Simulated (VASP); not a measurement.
The input files of a VASP run:

POSCAR:
```
CdSe
1
    0.0000000000     3.0855000000     3.0855000000
    3.0855000000     0.0000000000     3.0855000000
    3.0855000000     3.0855000000     0.0000000000
Cd Se
1 1
Direct
  0.0000000000   0.0000000000   0.0000000000
  0.2500000000   0.2500000000   0.2500000000
```

INCAR:
```
SYSTEM = CdSe
PREC = Accurate
ENCUT = 400
EDIFF = 1E-6
NELM = 100
ALGO = Normal
LREAL = .FALSE.
LASPH = .TRUE.
ISMEAR = 0
SIGMA = 1.5
GGA = PE
LMAXMIX = 4
LWAVE = .FALSE.
LCHARG = .FALSE.
ISIF = 2
```

### KPOINTS
```
Automatic mesh
0
Gamma
6 6 6
0 0 0
```

POTCAR, in this order: Cd Se (PBE.64 set). Program: vasp_std.

What VASP printed:

standard output:
```
 POSCAR found type information on POSCAR CdSe
 POSCAR found :  2 types and       2 ions
 Reading from existing POTCAR
 Reading from existing POTCAR
 LDA part: xc-table for (Slater+PW92), standard interpolation
 POSCAR, INCAR and KPOINTS ok, starting setup
 WAVECAR not read
 entering main loop
       N       E                     dE             d eps       ncg     rms          rms(c)
DAV:   1     0.886267561661E+02    0.88627E+02   -0.77776E+03   440   0.101E+03
DAV:   2    -0.223699522861E+01   -0.90864E+02   -0.87339E+02   481   0.261E+02
DAV:   3    -0.591279146512E+01   -0.36758E+01   -0.36584E+01   476   0.541E+01
DAV:   4    -0.593130866088E+01   -0.18517E-01   -0.18515E-01   476   0.371E+00
DAV:   5    -0.593141898997E+01   -0.11033E-03   -0.11033E-03   456   0.266E-01    0.594E+00
DAV:   6    -0.558916275444E+01    0.34226E+00   -0.65922E-01   552   0.104E+01    0.468E+00
DAV:   7    -0.557094277520E+01    0.18220E-01   -0.14281E-01   446   0.287E+00    0.205E+00
DAV:   8    -0.557128054420E+01   -0.33777E-03   -0.12405E-02   436   0.164E+00    0.237E-01
DAV:   9    -0.557136631244E+01   -0.85768E-04   -0.17943E-03   486   0.614E-01    0.428E-02
DAV:  10    -0.557140959276E+01   -0.43280E-04   -0.18924E-04   436   0.202E-01    0.407E-02
DAV:  11    -0.557144781429E+01   -0.38222E-04   -0.72145E-05   421   0.670E-02    0.158E-02
DAV:  12    -0.557144701193E+01    0.80236E-06   -0.49495E-06   481   0.317E-02
   1 F= -.55714470E+01 E0= -.54060149E+01  d E =-.330864E+00
```

### OUTCAR
```
------------------------ aborting loop because EDIFF is reached ----------------------------------------
  FORCE on cell =-STRESS in cart. coord.  units (eV):
  Direction    XX          YY          ZZ          XY          YZ          ZX
  --------------------------------------------------------------------------------------
  Total        0.4442768      0.4442768      0.4442768      0.0000000      0.0000000     -0.0000000
  in kB       12.1159537     12.1159537     12.1159537      0.0000000      0.0000000     -0.0000000
  external PRESSURE =      12.1159537 kB  Pullay stress =       0.0000000 kB
  volume of cell :       58.75
      direct lattice vectors                 reciprocal lattice vectors
     0.000000000  3.085500000  3.085500000    -0.162048290  0.162048290  0.162048290
     3.085500000  0.000000000  3.085500000     0.162048290 -0.162048290  0.162048290
     3.085500000  3.085500000  0.000000000     0.162048290  0.162048290 -0.162048290
  FREE ENERGIE OF THE ION-ELECTRON SYSTEM (eV)
  ---------------------------------------------------
  free  energy   TOTEN  =        -5.5714470119 eV

  energy  without entropy=       -5.2405828784  energy(sigma->0) =       -5.40601495
```
(Selected blocks of OUTCAR.)

### Question
The run ends quietly. Is anything wrong with it?

### Answer
The cause: SIGMA is far too large. The run ends without an error. Against the sound run, the energy per atom (σ→0) increases by 0.042 eV/atom; the pressure increases by 0.76 GPa; the smearing partly fills the conduction bands, so that a gap read from the occupations is zero instead of 0.52 eV, though the band energies themselves hardly move. To mend it, set SIGMA = 0.05.

The mended run (PBE GGA, plane waves, VASP's PBE PAW potentials (set 64)) converges, and its OSZICAR ends with
```
   1 F= -.54903503E+01 E0= -.54903503E+01  d E =-.974348E-14
```

The compound is CdSe in the zinc blende structure, whereas wurtzite is the usual form. The cell was not relaxed at this level.
